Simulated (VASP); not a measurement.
All values below come from PBEsol GGA, VASP's PBE PAW potentials (set 64) (plane waves; VASP).

Input for VASP

### KPOINTS
```
K-points
0
G
  9 9 9
0 0 0
```

**INCAR**
```
ALGO=Normal
EDIFF=1E-7
ENCUT=520
GGA=PS
ISIF=2
ISMEAR=-5
LASPH=.TRUE.
LCHARG=.TRUE.
LMAXMIX=4
LORBIT=11
LREAL=.FALSE.
LWAVE=.FALSE.
NEDOS=601
NELM=100
PREC=Accurate
SYSTEM=Li2Se
```

POSCAR:
```
Li2Se
1.0
  0.0000000000   2.9743136786   2.9743136786
  2.9743136786   0.0000000000   2.9743136786
  2.9743136786   2.9743136786   0.0000000000
Li Se
2 1
direct
  0.2500000000   0.2500000000   0.2500000000
  0.7500000000   0.7500000000   0.7500000000
  0.0000000000   0.0000000000   0.0000000000
```

POTCAR, in this order: Li_sv Se (PBE.64 set). Program: vasp_std.

Output

**OUTCAR**
```
 ion  position               nearest neighbor table
   1  0.250  0.250  0.250-   3 2.58   3 2.58   3 2.58   3 2.58
   2  0.750  0.750  0.750-   3 2.58   3 2.58   3 2.58   3 2.58
   3  0.000  0.000  0.000-   2 2.58   2 2.58   2 2.58   1 2.58   2 2.58   1 2.58   1 2.58   1 2.58
  LATTYP: Found a face centered cubic cell.
 ALAT       =     5.9486273572
 Subroutine PRICEL returns:
 Original cell was already a primitive cell.
 Subroutine GETGRP returns: Found 48 space group operations
The static configuration has the point symmetry O_h .
The dynamic configuration has the point symmetry O_h .
 Subroutine INISYM returns: Found 48 space group operations
 Subroutine IBZKPT returns following result:
 Found     35 irreducible k-points:

 Following reciprocal coordinates:
            Coordinates               Weight
  0.000000  0.000000  0.000000      1.000000
  0.111111  0.000000  0.000000      8.000000
  0.222222  0.000000  0.000000      8.000000
  0.333333  0.000000  0.000000      8.000000
  0.444444  0.000000  0.000000      8.000000
  0.111111  0.111111  0.000000      6.000000
  0.222222  0.111111  0.000000     24.000000
  0.333333  0.111111  0.000000     24.000000
  0.444444  0.111111  0.000000     24.000000
 -0.444444  0.111111  0.000000     24.000000
 -0.333333  0.111111  0.000000     24.000000
 -0.222222  0.111111  0.000000     24.000000
 -0.111111  0.111111  0.000000     12.000000
  0.222222  0.222222  0.000000      6.000000
  0.333333  0.222222  0.000000     24.000000
  0.444444  0.222222  0.000000     24.000000
 -0.444444  0.222222  0.000000     24.000000
 -0.333333  0.222222  0.000000     24.000000
 -0.222222  0.222222  0.000000     12.000000
  0.333333  0.333333  0.000000      6.000000
  0.444444  0.333333  0.000000     24.000000
 -0.444444  0.333333  0.000000     24.000000
 -0.333333  0.333333  0.000000     12.000000
...
```

**OSZICAR**
```
       N       E                     dE             d eps       ncg     rms          rms(c)
DAV:   1     0.376833515040E+02    0.37683E+02   -0.58773E+03   700   0.118E+03
DAV:   2    -0.574287026401E+01   -0.43426E+02   -0.41653E+02   846   0.185E+02
DAV:   3    -0.115659154275E+02   -0.58230E+01   -0.58069E+01  1252   0.541E+01
DAV:   4    -0.117623651540E+02   -0.19645E+00   -0.19624E+00  1040   0.118E+01
DAV:   5    -0.117658346112E+02   -0.34695E-02   -0.34687E-02  1034   0.135E+00    0.276E+00
DAV:   6    -0.115808617049E+02    0.18497E+00   -0.30767E-01   756   0.244E+00    0.169E+00
DAV:   7    -0.115564891340E+02    0.24373E-01   -0.14731E-01   960   0.186E+00    0.683E-01
DAV:   8    -0.115595876066E+02   -0.30985E-02   -0.17624E-02   934   0.987E-01    0.190E-01
DAV:   9    -0.115595497226E+02    0.37884E-04   -0.12376E-03   962   0.195E-01    0.948E-02
DAV:  10    -0.115597012554E+02   -0.15153E-03   -0.24176E-04   778   0.114E-01    0.334E-02
DAV:  11    -0.115597024852E+02   -0.12298E-05   -0.13579E-05   978   0.340E-02    0.135E-02
DAV:  12    -0.115597040505E+02   -0.15652E-05   -0.31802E-06   780   0.138E-02    0.317E-03
DAV:  13    -0.115597039774E+02    0.73076E-07   -0.35245E-07  1000   0.564E-03
   1 F= -.11559704E+02 E0= -.11559704E+02  d E =0.000000E+00
```

File OUTCAR:
```
------------------------ aborting loop because EDIFF is reached ----------------------------------------
  FORCE on cell =-STRESS in cart. coord.  units (eV):
  Direction    XX          YY          ZZ          XY          YZ          ZX
  --------------------------------------------------------------------------------------
  Total       -0.0076947     -0.0076947     -0.0076947     -0.0000000     -0.0000000      0.0000000
  in kB       -0.2342665     -0.2342665     -0.2342665     -0.0000000     -0.0000000      0.0000000
  external PRESSURE =      -0.2342665 kB  Pullay stress =       0.0000000 kB
  volume of cell :       52.62
      direct lattice vectors                 reciprocal lattice vectors
     0.000000000  2.974313679  2.974313679    -0.168106008  0.168106008  0.168106008
     2.974313679  0.000000000  2.974313679     0.168106008 -0.168106008  0.168106008
     2.974313679  2.974313679  0.000000000     0.168106008  0.168106008 -0.168106008
 POSITION                                       TOTAL-FORCE (eV/Angst)
 -----------------------------------------------------------------------------------
      1.48716      1.48716      1.48716        -0.000000     -0.000000     -0.000000
      4.46147      4.46147      4.46147         0.000000      0.000000      0.000000
      0.00000      0.00000      0.00000         0.000000      0.000000      0.000000
 -----------------------------------------------------------------------------------
    total drift:                                0.000000     -0.000000      0.000000
  FREE ENERGIE OF THE ION-ELECTRON SYSTEM (eV)
  ---------------------------------------------------
  free  energy   TOTEN  =       -11.5597039774 eV

  energy  without entropy=      -11.5597039774  energy(sigma->0) =      -11.55970398

 total charge

# of ion       s       p       d       tot
------------------------------------------
    1        2.020   0.061   0.000   2.081
    2        2.020   0.061   0.000   2.081
    3        1.422   2.500   0.004   3.927
--------------------------------------------------
tot          5.462   2.623   0.004   8.089
```
(Selected blocks of OUTCAR.)

The compound is Li2Se in the antifluorite structure. It was relaxed first.
